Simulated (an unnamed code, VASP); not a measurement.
One calculation of La3P, two programs

Contents of INCAR:

```
SYSTEM = La3P
ALGO = Normal
EDIFF = 1E-7
EDIFFG = -0.01
ENCUT = 600
GGA = PE
IBRION = 2
ISIF = 3
ISMEAR = 1
LASPH = .TRUE.
LCHARG = .FALSE.
LREAL = .FALSE.
LWAVE = .FALSE.
NELM = 100
NSW = 60
PREC = Accurate
SIGMA = 0.1323
```

File KPOINTS:

```
k-points
0
G
  4 4 4
  0 0 0
```

POSCAR

```
La3P
1.0
    0.0000000000      4.0337590000      4.0337590000
    4.0337590000      0.0000000000      4.0337590000
    4.0337590000      4.0337590000      0.0000000000
La P
3 1
Direct
    0.2500000000      0.2500000000      0.2500000000
    0.7500000000      0.7500000000      0.7500000000
    0.5000000000      0.5000000000      0.5000000000
    0.0000000000      0.0000000000      0.0000000000
```

Input for the unnamed code:

```yaml
crystal:
  lattice:
    - [0.0, 4.033759, 4.033759]
    - [4.033759, 0.0, 4.033759]
    - [4.033759, 4.033759, 0.0]
  atoms:
    - { symbol: La, position: [0.25, 0.25, 0.25] }
    - { symbol: La, position: [0.75, 0.75, 0.75] }
    - { symbol: P, position: [0.0, 0.0, 0.0] }
    - { symbol: La, position: [0.5, 0.5, 0.5] }
  symmetry: { tolerance: 0.0003 }
kpoints:
  mp_grid: { grid: [4, 4, 4], shift: [0, 0, 0] }
magnetization:
  spin_polarized: false
scf:
  occupations: { method: methfessel_paxton, width: 0.1323 }
  mixing: { preconditioner: kerker_dos }
hamiltonian:
  pseudopotentials: { kind: paw }
  xc: pbe
basis:
  ecutwfc: 500
output:
  forces: true
  stress: true
  eigenvalues: true
relax:
  max_steps: 40
  cell: {}
```

The cell was built by a generator and needn't be a form met in nature.

Alike in both runs: task relaxation of cell and atoms; functional PBE; k mesh 4 × 4 × 4; occupations methfessel-paxton of order 1, width 0.1323 eV; no spin polarisation.

|  | VASP | unnamed code |
| --- | --- | --- |
| version | VASP 6.6.1 | unnamed code |
| potentials or method | VASP PAW PBE potentials, release 64 (La, P) | PAW plane waves |
| plane-wave cutoff (eV) | 600 | 500 |
| valence electrons in the cell | 38 | 38 |

```tsv
	VASP	unnamed code	unnamed code less VASP
gap on the k mesh at the Fermi level, each at its own relaxed structure (eV)	none	none	-
relaxed volume (Å³/atom)	27.77	27.77	+0.002
relaxed cell length with the largest relative difference (Å)	5.396	5.396	+0.0001
energy change over the relaxation (meV/atom)	-98	-98	+0.5
```

A gap of «none» marks a metal or a gap that the smearing closes.

Caveats: the volume moved by over 15 %. The runs have no spin-orbit coupling, so splittings on La are missing.

How long it took:

- unnamed code: 10 s of wall time on 1 thread of an Intel Xeon Platinum 8488C (Sapphire Rapids), started by `dft run input.yaml --threads 1 --pin off --max-ram 2560MiB --backend cpu --events-out ev --progress --plain --runs-dir out`.

Each time is that of a single run on a host shared with other jobs, which can slow it. The unnamed code's time covers its whole relaxation, of 5 steps. The unnamed code was a development build.
